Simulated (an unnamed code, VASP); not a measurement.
# Cross-check of LaH3 between VASP and the unnamed code

One calculation is typed for both programs; each brings its own data sets. How far apart do they land? The cell is generated by rule, not measured, and may not be a known phase. The cell is taken from a series of runs on this material, whose earlier steps may have relaxed, scaled, displaced or heated it; both programs get it as it stands.

Method: plane waves, with VASP 6.6.1 beside it; PBE, in the unnamed code.

## Step 1: The structure

Symmetry: Pm-3m, No. 221, cubic system. Conventional cell: a = 4.631 Å, b = 4.631 Å, c = 4.631 Å, α = 90.00°, β = 90.00°, γ = 90.00°. Nearest to La lie 6 H at 2.32 Å. Nearest to H lie 2 La at 2.32 Å. Farther neighbours are not listed.

As a file:

```xyz
4
Lattice="4.6307 0.0000 0.0000 0.0000 4.6307 0.0000 0.0000 0.0000 4.6307" Properties=species:S:1:pos:R:3 pbc="T T T"
La    0.0000    0.0000    0.0000
H     2.3154    0.0000    0.0000
H     0.0000    2.3154    0.0000
H     0.0000    0.0000    2.3154
```

## Step 2: VASP: relaxation of cell and atoms, PBE, pair 1

The relaxed volume is the usual yardstick between codes: in a stiff, nearly cubic crystal its relative difference is about their pressure difference at one cell divided by the bulk modulus.

Lines of VASP's logs that name or quote its potential files are left out.

Input file INCAR:

```
SYSTEM = LaH3
PREC = Accurate
ENCUT = 500
EDIFF = 1E-07
NELM = 200
ISMEAR = 0
SIGMA = 0.01
LREAL = .FALSE.
ALGO = Normal
GGA = PE
NBANDS = 13
LASPH = .TRUE.
LORBIT = 11
LWAVE = .FALSE.
LCHARG = .FALSE.
ISIF = 3
IBRION = 2
NSW = 80
EDIFFG = -0.005
GGA_COMPAT = .FALSE.
NELMIN = 4
EFERMI = MIDGAP
LMAXMIX = 6
KPAR = 2
```

Input file POSCAR:

```
LaH3
1.0
    4.6307250000      0.0000000000      0.0000000000
    0.0000000000      4.6307250000      0.0000000000
    0.0000000000      0.0000000000      4.6307250000
La H
1 3
Direct
    0.0000000000      0.0000000000      0.0000000000
    0.5000000000      0.0000000000      0.0000000000
    0.0000000000      0.5000000000      0.0000000000
    0.0000000000      0.0000000000      0.5000000000
```

Input file KPOINTS:

```
Automatic mesh
0
Gamma
8 8 8
0 0 0
```

PAW data sets: La and H (PBE family, release 64).

On the command line:

```
$ mpirun -np 2 vasp_std
```

Numbers of over 12 decimals in the logs are rounded to 6 here.

Output:

```text
[banner, memory and clock lines left out]
running    2 mpi-ranks, on    1 nodes
 distrk:  each k-point on    1 cores,    2 groups
 distr:  one band on    1 cores,    1 groups

 POSCAR found type information on POSCAR LaH
 POSCAR found :  2 types and       4 ions
 LDA part: xc-table for (Slater+PW92), standard interpolation
 POSCAR, INCAR and KPOINTS ok, starting setup
 FFT: planning ... GRIDC
 FFT: planning ... GRID_SOFT
 FFT: planning ... GRID
 WAVECAR not read
 entering main loop
       N       E                     dE             d eps       ncg     rms          rms(c)
DAV:   1     0.136842284156E+03    0.13684E+03   -0.45854E+03   910   0.107E+03
DAV:   2    -0.417055716365E+01   -0.14101E+03   -0.13401E+03  1411   0.182E+02
DAV:   3    -0.165531389405E+02   -0.12383E+02   -0.12328E+02  1170   0.965E+01
DAV:   4    -0.171383961556E+02   -0.58526E+00   -0.58479E+00  1645   0.165E+01
DAV:   5    -0.171502280261E+02   -0.11832E-01   -0.11828E-01  1493   0.245E+00    0.689E+00
DAV:   6    -0.158677320445E+02    0.12825E+01   -0.16255E+00  1471   0.701E+00    0.334E+00
DAV:   7    -0.155323424766E+02    0.33539E+00   -0.13837E+00  1378   0.575E+00    0.872E-01
DAV:   8    -0.155619965816E+02   -0.29654E-01   -0.13809E-01  1666   0.428E+00    0.348E-01
DAV:   9    -0.155684829868E+02   -0.64864E-02   -0.42475E-02  1585   0.214E+00    0.253E-01
DAV:  10    -0.155679636043E+02    0.51938E-03   -0.13484E-02  1629   0.103E+00    0.602E-02
DAV:  11    -0.155686353291E+02   -0.67172E-03   -0.53131E-04  1309   0.147E-01    0.225E-02
DAV:  12    -0.155689235647E+02   -0.28824E-03   -0.39095E-04  1410   0.153E-01    0.111E-02
DAV:  13    -0.155689320432E+02   -0.84785E-05   -0.22064E-05  1669   0.485E-02    0.228E-03
DAV:  14    -0.155689326565E+02   -0.61328E-06   -0.15103E-06  1379   0.794E-03    0.946E-04
DAV:  15    -0.155689326992E+02   -0.42772E-07   -0.34209E-07  1650   0.536E-03
   1 F= -.15568933E+02 E0= -.15568933E+02  d E =-.155689E+02
 curvature:   0.00 expect dE= 0.000E+00 dE for cont linesearch  0.000E+00
 trial: gam= 0.00000 g(F)=  0.000E+00 g(S)=  0.231E-03 ort = 0.000E+00 (trialstep = 0.100E+01)
 search vector abs. value=  0.231E-03
 bond charge predicted
       N       E                     dE             d eps       ncg     rms          rms(c)
DAV:   1    -0.155697337546E+02   -0.80110E-03   -0.18948E-02  1535   0.133E+00    0.121E-01
DAV:   2    -0.155691607482E+02    0.57301E-03   -0.15613E-03  1650   0.468E-01    0.450E-02
DAV:   3    -0.155690870340E+02    0.73714E-04   -0.49008E-04  1694   0.211E-01    0.143E-02
DAV:   4    -0.155690902221E+02   -0.31881E-05   -0.34427E-05  1615   0.650E-02    0.551E-03
DAV:   5    -0.155690906584E+02   -0.43630E-06   -0.11709E-05  1757   0.347E-02    0.481E-03
DAV:   6    -0.155690918927E+02   -0.12343E-05   -0.14659E-06  1693   0.154E-02    0.723E-04
DAV:   7    -0.155690920043E+02   -0.11161E-06   -0.23761E-07  1719   0.488E-03    0.402E-04
DAV:   8    -0.155690919303E+02    0.74010E-07   -0.18672E-08  1322   0.163E-03
   2 F= -.15569092E+02 E0= -.15569092E+02  d E =-.159231E-03
 trial-energy change:   -0.000159  1 .order   -0.000158   -0.000231   -0.000086
 step:   1.5551(harm=  1.5903)  dis= 0.00000  next Energy=   -15.569116 (dE=-0.183E-03)
 bond charge predicted
       N       E                     dE             d eps       ncg     rms          rms(c)
DAV:   1    -0.155693149729E+02   -0.22297E-03   -0.58472E-03  1540   0.737E-01    0.674E-02
DAV:   2    -0.155691368170E+02    0.17816E-03   -0.48992E-04  1620   0.261E-01    0.249E-02
DAV:   3    -0.155691141769E+02    0.22640E-04   -0.14673E-04  1665   0.116E-01    0.783E-03
DAV:   4    -0.155691159578E+02   -0.17810E-05   -0.10256E-05  1603   0.354E-02    0.295E-03
DAV:   5    -0.155691161972E+02   -0.23940E-06   -0.33065E-06  1711   0.184E-02    0.258E-03
DAV:   6    -0.155691168678E+02   -0.67060E-06   -0.41679E-07  1652   0.816E-03    0.372E-04
DAV:   7    -0.155691169255E+02   -0.57692E-07   -0.58379E-08  1470   0.259E-03
   3 F= -.15569117E+02 E0= -.15569117E+02  d E =-.184226E-03
 curvature:  -0.79 expect dE=-0.611E-07 dE for cont linesearch -0.611E-07
 trial: gam=-0.01794 g(F)=  0.101E-73 g(S)=  0.771E-07 ort = 0.422E-05 (trialstep = 0.111E+01)
 search vector abs. value=  0.126E-09
 reached required accuracy - stopping structural energy minimisation
```

From OUTCAR (step 2):

```text
ion  position               nearest neighbor table
   1  0.000  0.000  0.000-
   2  0.500  0.000  0.000-
   3  0.000  0.500  0.000-
   4  0.000  0.000  0.500-

  LATTYP: Found a simple cubic cell.
 ALAT       =     4.6307250000

 Subroutine GETGRP returns: Found 48 space group operations
 (whereof 48 operations were pure point group operations)

The static configuration has the point symmetry O_h .

 Found     35 irreducible k-points:

   k-points           NKPTS =     35   k-points in BZ     NKDIM =     35   number of bands    NBANDS=     13

   dimension x,y,z NGX =    36 NGY =   36 NGZ =   36
   dimension x,y,z NGXF=    72 NGYF=   72 NGZF=   72

   ENCUT  =  500.0 eV  36.75 Ry    6.06 a.u.   8.44  8.44  8.44*2*pi/ulx,y,z

   NELECT =      14.0000    total number of electrons

 k-points in reciprocal lattice and weights: Automatic mesh
   0.00000000  0.00000000  0.00000000       0.002
   0.12500000  0.00000000  0.00000000       0.012
   0.25000000  0.00000000  0.00000000       0.012
   0.37500000  0.00000000  0.00000000       0.012
   0.50000000  0.00000000  0.00000000       0.006
   0.12500000  0.12500000  0.00000000       0.023
   0.25000000  0.12500000  0.00000000       0.047
   0.37500000  0.12500000  0.00000000       0.047
   0.50000000  0.12500000  0.00000000       0.023
[...]
0.50000000  0.50000000  0.37500000       0.012
   0.50000000  0.50000000  0.50000000       0.002

 average (electrostatic) potential at core
       1-103.4877       2 -33.9670       3 -33.9670       4 -33.9670

 E-fermi :   0.6237

 k-point     1 :       0.0000    0.0000    0.0000
  band No.  band energies     occupation
    ...
      3     -15.5759      2.00000
      4     -15.5759      2.00000
      5      -3.1032      2.00000
      6      -2.4549      2.00000
      7      -2.4549      2.00000
      8       2.8337      0.00000
      9       2.8337      0.00000
     10       2.8337      0.00000
     11       2.8554      0.00000
     12       2.8554      0.00000
    ...

 k-point     2 :       0.1250    0.0000    0.0000
  band No.  band energies     occupation
    ...
      3     -15.5747      2.00000
      4     -15.5747      2.00000
      5      -3.0113      2.00000
      6      -2.4438      2.00000
      7      -2.3067      2.00000
      8       2.8255      0.00000
      9       2.8345      0.00000
     10       2.8372      0.00000
     11       2.8372      0.00000
     12       2.8594      0.00000
    ...

 k-point     3 :       0.2500    0.0000    0.0000
  band No.  band energies     occupation
    ...
      3     -15.5719      2.00000
      4     -15.5719      2.00000
      5      -2.8590      2.00000
      6      -2.4167      2.00000
      7      -1.8171      2.00000
      8       2.7790      0.00000
      9       2.8052      0.00000
     10       2.8435      0.00000
     11       2.8436      0.00000
     12       2.8770      0.00000
    ...

  Total       -0.0014597     -0.0014597     -0.0014597     -0.0000000      0.0000000     -0.0000000
  in kB       -0.0236577     -0.0236577     -0.0236577     -0.0000000      0.0000000     -0.0000000
  external PRESSURE =      -0.0236577 kB  Pullay stress =       0.0000000 kB

  energy-cutoff  :      500.00
  volume of cell :       98.85
      direct lattice vectors                 reciprocal lattice vectors
     4.623787976  0.000000000  0.000000000     0.216272893 -0.000000000 -0.000000000
     0.000000000  4.623787976  0.000000000    -0.000000000  0.216272893  0.000000000
     0.000000000 -0.000000000  4.623787976    -0.000000000  0.000000000  0.216272893

 POSITION                                       TOTAL-FORCE (eV/Angst)
 -----------------------------------------------------------------------------------
      0.00000      0.00000      0.00000         0.000000     -0.000000      0.000000
      2.31189      0.00000      0.00000        -0.000000      0.000000      0.000000
      0.00000      2.31189      0.00000        -0.000000      0.000000      0.000000
      0.00000     -0.00000      2.31189         0.000000     -0.000000      0.000000
 -----------------------------------------------------------------------------------
    total drift:                                0.000000     -0.000000     -0.000000

  FREE ENERGIE OF THE ION-ELECTRON SYSTEM (eV)
  ---------------------------------------------------
  free  energy   TOTEN  =       -15.5691169255 eV

  energy  without entropy=      -15.5691169255  energy(sigma->0) =      -15.56911693

 reached required accuracy - stopping structural energy minimisation

 total charge
# of ion       s       p       d       f       tot
--------------------------------------------------
    1        2.028   5.687   0.491   0.154   8.360
    2        0.553   0.001   0.000   0.000   0.554
    3        0.553   0.001   0.000   0.000   0.554
    4        0.553   0.001   0.000   0.000   0.554
--------------------------------------------------
tot          3.687   5.691   0.491   0.154  10.023

[... 3 further parts left out ...]
```

CONTCAR:

```
LaH3
   1.00000000000000
     4.6237879764134320    0.0000000000000000    0.0000000000000000
     0.0000000000000000    4.6237879764134320    0.0000000000000000
     0.0000000000000000   -0.0000000000000000    4.6237879764134320
  La              H
     1     3
Direct
     0.0000000000000000    0.0000000000000000    0.0000000000000000
     0.5000000000000000    0.0000000000000000    0.0000000000000000
     0.0000000000000000    0.5000000000000000    0.0000000000000000
     0.0000000000000000    0.0000000000000000    0.5000000000000000
```

## Step 3: unnamed code: relaxation of cell and atoms, PBE, pair 1

The unnamed code runs on its default PAW (the set named soft_2) files.

The same cell, functional and mesh now go to the unnamed code, which takes its cutoff from its data sets.

Input file input.yaml:

```yaml
crystal:
  lattice:
    - [4.6307254112, 0.0, 0.0]
    - [0.0, 4.6307254112, 0.0]
    - [0.0, 0.0, 4.6307254112]
  atoms:
    - { symbol: La, position: [0.0, 0.0, 0.0] }
    - { symbol: H, position: [0.5, 0.0, 0.0] }
    - { symbol: H, position: [0.0, 0.5, 0.0] }
    - { symbol: H, position: [0.0, 0.0, 0.5] }
kpoints:
  mp_grid: { grid: [8, 8, 8] }
hamiltonian:
  xc: pbe
scf:
  occupations: { method: fixed }
output:
  forces: true
  stress: true
  eigenvalues: true
relax:
  adjacent_minimum: "off"
  f_tol: 0.001
  max_steps: 60
  cell: { stress_tol: 0.01 }
```

On the command line:

```
$ dft run input.yaml --threads 4 --pin off --max-ram 7168MiB --backend cpu --events-out ev --progress --plain --runs-dir out
```

Output:

```text
Engine: dft, aarch64-unknown-linux-gnu
Pseudopotentials: kind: paw
Pseudopotential: La, paw, valence charge 11, recommended cutoff 420 eV (normal), La.paw
Pseudopotential: H, paw, valence charge 1, recommended cutoff 420 eV (normal), H.paw
Functional definition: PBE
  parameter kappa = 0.804
  parameter beta = 0.066725
  exchange = pbe_x(kappa = kappa, mu = beta*pi^2/3)
  correlation = pbe_c(beta = beta)
Crystal: 4 atoms, lattice volume = 99.300 Å³
Basis set: ecut = 420 eV, 1935 PW (Γ), exchange–correlation on 64×64×64 points (8 copies of the dense FFT grid, shifted against one another)
Bands: 11, of which v1, the nominal top of the filled ones, is band 7 counted from 1 (6 counted from 0)
Symmetry: 48 space group operations
Space group: Pm-3m (ITA 221), of the structure as read, at distance tolerance 4.6e-5 Å
k-points: 35 of 512
Non-local potential: La, projectors of the file, l = 0: 3, l = 1: 2, l = 2: 2, l = 3: 3
Non-local potential: H, projectors of the file, l = 0: 2, l = 1: 1
PAW form: soft (Blöchl's): semilocal exchange-correlation on the pseudo side does not see the compensation charge
PAW one-centre angular grid: La, 590 points (default); XC on 64 Gauss nodes
PAW one-centre angular grid: H, 110 points (default); XC on 64 Gauss nodes
Initial density: superposition of atomic densities (neutral atoms: chi_scale 0, normalization atom), corrected by the library's trained network
Initial wavefunctions: pseudopotential atomic-orbital guess
Functional: x = pbe(κ = 0.804, μ = 0.219515), c = pbe(β = 0.066725)
SCF iter   1: F=—  HF=-6298.239711 eV  |F-HF|=—  |Δ(HF+E_count)|=         —  Δρ=7.32e-3  dr2=6.16e-2  ethr=1.77e-3  ⟨swp⟩=3.1  Hψ=1838  notcnv=0  defer=2
preconditioner: auto → Resta (q_TF=auto, 1.968 Å⁻¹)  ε∞=5.1  [insulator: Δε(μ)=2.283 eV  Ē_g=4.520 eV  n_scr=18 (ndim 8)  ℏωp=9.1 eV  f_vac=0.145  ε∞_Penn≈5.1  vacuum switching on, ρ_ref=1.5e-3 e/Å³]
SCF iter   2: F=—  HF=-6298.223981 eV  |F-HF|=—  |Δ(HF+E_count)|=   1.57e-2  Δρ=2.84e-3  dr2=1.19e-2  ethr=4.40e-4  ⟨swp⟩=3.8  Hψ=1021  notcnv=0  defer=31
SCF iter   3: F=—  HF=-6298.222421 eV  |F-HF|=—  |Δ(HF+E_count)|=   1.56e-3  Δρ=8.47e-4  dr2=2.03e-3  ethr=8.53e-5  ⟨swp⟩=2.5  Hψ=598  notcnv=0  defer=46
SCF iter   4: F=—  HF=-6298.222630 eV  |F-HF|=—  |Δ(HF+E_count)|=   2.09e-4  Δρ=1.98e-4  dr2=7.87e-5  ethr=1.45e-5  ⟨swp⟩=2.7  Hψ=624  notcnv=0  defer=55
SCF iter   5: F=—  HF=-6298.222817 eV  |F-HF|=—  |Δ(HF+E_count)|=   1.87e-4  Δρ=6.38e-5  dr2=5.81e-6  ethr=5.62e-7  ⟨swp⟩=2.3  Hψ=658  notcnv=0  defer=56
SCF iter   6: F=—  HF=-6298.222833 eV  |F-HF|=—  |Δ(HF+E_count)|=   1.62e-5  Δρ=1.17e-5  dr2=2.56e-7  ethr=4.15e-8  ⟨swp⟩=2.5  Hψ=640  notcnv=0  defer=61
SCF iter   7: F=-6298.222835 eV  HF=-6298.222835 eV  |F-HF|=6.28e-8  |Δ(HF+E_count)|=   1.32e-6  Δρ=2.97e-6  dr2=9.88e-9  ethr=7.14e-10  ⟨swp⟩=7.4  Hψ=2181  notcnv=0
SCF 1 converged in 7 iterations: F = -6298.222835 eV  dr2 = 9.88e-9
  greatest PAW one-centre occupation: 0.973 electrons in one spin orbital (limit 2), on the La atom at site 0 (counted from 0), in its partial waves of l = 0
relax step   1: F+E_penalty+E_count = -6298.22283482 eV  Δ(F+E_penalty+E_count) = +0.000e0 eV  max|allowed force component| = 5.369e-31 eV/Å  Δτ_max = 0.0000 Å  P = -0.004 GPa  Ω = 99.300 Å³  (7 SCF iters, dr2 threshold 1.00e-7 eV, accepted)
Initial density: handed on by an earlier stage of this run
Initial wavefunctions: pseudopotential atomic-orbital guess (no wavefunctions were taken with the density)
iter 1 solved again at ethr=3.85e-8 eV; its pass at ethr=3.10e-3 eV (dr2=5.39e-6 eV) is discarded
SCF iter   1: F=—  HF=-6298.222801 eV  |F-HF|=—  |Δ(HF+E_count)|=         —  Δρ=3.10e-6  dr2=1.04e-8  ethr=3.85e-8  ⟨swp⟩=3.6  Hψ=3018  notcnv=0  defer=34
preconditioner: auto → Resta (q_TF=auto, 1.968 Å⁻¹)  ε∞=5.6  [insulator: Δε(μ)=2.198 eV  Ē_g=4.256 eV  n_scr=18 (ndim 8)  ℏωp=9.1 eV  f_vac=0.182  ε∞_Penn≈5.6]
SCF iter   2: F=—  HF=-6298.222835 eV  |F-HF|=—  |Δ(HF+E_count)|=   3.37e-5  Δρ=1.96e-6  dr2=4.75e-9  ethr=7.41e-11  ⟨swp⟩=2.0  Hψ=631  notcnv=0
SCF iter   3: F=—  HF=-6298.222835 eV  |F-HF|=—  |Δ(HF+E_count)|=   3.14e-8  Δρ=7.48e-7  dr2=4.85e-10  ethr=3.39e-11  ⟨swp⟩=2.0  Hψ=490  notcnv=0
SCF iter   4: F=—  HF=-6298.222835 eV  |F-HF|=—  |Δ(HF+E_count)|=   2.35e-9  Δρ=4.42e-7  dr2=6.09e-11  ethr=3.46e-12  ⟨swp⟩=2.0  Hψ=498  notcnv=0
SCF iter   5: F=—  HF=-6298.222835 eV  |F-HF|=—  |Δ(HF+E_count)|=  3.33e-10  Δρ=6.03e-8  dr2=1.97e-12  ethr=1.00e-12  ⟨swp⟩=2.1  Hψ=532  notcnv=0
SCF iter   6: F=-6298.222835 eV  HF=-6298.222835 eV  |F-HF|=0.00e0  |Δ(HF+E_count)|=  2.73e-11  Δρ=7.06e-9  dr2=3.76e-14  ethr=1.00e-12  ⟨swp⟩=7.1  Hψ=1991  notcnv=0
SCF 2 converged in 6 iterations: F = -6298.222835 eV  dr2 = 3.76e-14
relax step   2: F+E_penalty+E_count = -6298.22283483 eV  Δ(F+E_penalty+E_count) = -7.164e-9 eV  max|allowed force component| = 6.451e-31 eV/Å  Δτ_max = 0.0000 Å  P = -0.004 GPa  Ω = 99.300 Å³  stress off target by 3.81e-3 GPa  SCF on the basis re-selected at this cell (its energy is not comparable with the rows above)  (6 SCF iters)
basis re-selected at this cell: Δ(F+E_penalty+E_count) = -7.164e-9 eV, ΔP = +0.000 GPa vs the last step (what re-selecting the basis moved, of the pressure what is left beyond the Pulay correction that the steps carried, after the strain that the cell walked since its last selection, with what the two solves' SCF thresholds leave and, on support functions, any second-order correction that the steps lacked; it is no m [...]
SCF converged after 6 iterations
Free energy (F): -6298.222835 eV
Harris-Foulkes:  -6298.222835 eV  (|F-HF|=0.00e0)
Internal energy: -6298.222835 eV  (E = F + TS)
E sigma→0 (E₀):  -6298.222835 eV
Fermi energy:    0.765091 eV
--- Per-component energies (eV) ---
  E_band       = -150.419344
  E_kinetic    = 229.224183
  E_local      = -731.428242  (includes V_loc(G=0)·N_el)
  E_nonlocal   = 101.055827
  E_hartree    = 248.618738
  E_xc         = -164.527508
  E_vxc        = -179.675629  (∫ρ·V_xc dr)
  E_paw        = -5418.868562  (= ΣΔE_a)
  E_vpaw       = -66.829240  (= ΣTr[D̂ρ^β])
  E_aug_tail   = -0.003717  (compensation charges beyond the density's cutoff)
  E_ewald      = -562.293553
  E_smearing   = -0.000000  (= −TS)
  E_closure    = -0.000000  (closes the sum)
  Σ components = -6298.222835   (vs F -6298.222835, Δ=0.00e0)
--- Forces (eV/Å), atoms counted from 1 ---
  atom   1  La    -0.00000000     0.00000000     0.00000000
  atom   2  H      0.00000000    -0.00000000     0.00000000
  atom   3  H      0.00000000     0.00000000     0.00000000
  atom   4  H      0.00000000    -0.00000000    -0.00000000
  max |Σ_I F_I| component: 4.11e-31 eV/Å
--- Stress (GPa, compression-positive) ---
       -0.003812       0.000000       0.000000
        0.000000      -0.003812       0.000000
        0.000000       0.000000      -0.003812
  P = ⅓ Tr σ = -0.0038 GPa (-0.038 kbar)
--- Band table (eV; the first three rows and the last of 35) ---
  k-point 0: bands = [... 3 lower, -14.3197, -1.8632, -1.2082, -1.2082, 3.9834, 3.9834, 3.9834, 4.0046]
  k-point 1: bands = [... 3 lower, -14.3185, -1.7712, -1.1973, -1.0607, 3.9757, 3.9858, 3.9871, 3.9871]
  k-point 2: bands = [... 3 lower, -14.3157, -1.6185, -1.1705, -0.5729, 3.9364, 3.9564, 3.9932, 3.9932]
  k-point 34: bands = [... 3 lower, -14.4902, 0.7651, 0.7651, 0.7651, 3.3175, 3.3175, 3.3175, 3.9511]
--- Relaxed structure (1 steps of the walk, 1 accepted, 1 SCFs on fresh bases) ---
  F+E_penalty+E_count = -6298.22283483 eV   max|allowed force component| = 6.451e-31 eV/Å   (the final SCF, on the basis selected at the relaxed cell)
  cell:  # Å, volume = 99.2995 Å³
    - [4.6307254112, 0.0, 0.0]
    - [0.0, 4.6307254112, 0.0]
    - [0.0, 0.0, 4.6307254112]
  atoms:
    - { symbol: La, position: [0.0, 0.0, 0.0] }
    - { symbol: H, position: [0.5, 0.0, 0.0] }
    - { symbol: H, position: [0.0, 0.5, 0.0] }
    - { symbol: H, position: [0.0, 0.0, 0.5] }
```

Wall time 1.4 s (4 threads of Arm Neoverse V2, shared host); peak memory 0.39 GiB.

## Step 4: Comparison

Known differences besides the potentials themselves: fixed occupations in the unnamed code, narrow Gaussian smearing in VASP; the cutoff is 420 eV in the unnamed code and 500 eV in VASP; the unnamed code adds a Pulay correction to the stress that steers its cell, VASP none. Total energies have different zeros and are not compared.

The two programs side by side:

```
                                         quantity  unnamed  VASP  difference
                                      volume (Å³)   99.30  98.85     +0.45 %
edge a after relaxation, in the typed setting (Å)   4.631  4.624     +0.15 %
```

(Continued in part 2 of 2.)

[Lines on the potential files, build, host, timing and source positions are cut from VASP's logs without a mark.]

[Logs are printed without paths, hosts, clocks, repeated set-up lines and the standing remarks that a program may print on its own settings, such as how far it seeks lower states.]

[Hosts, paths, dates, database ids (printed as entryN), source tags and the programs' standing remarks are cut or masked in the printed files.]

[VASP runs that did not converge can be left out without a line of their own.]
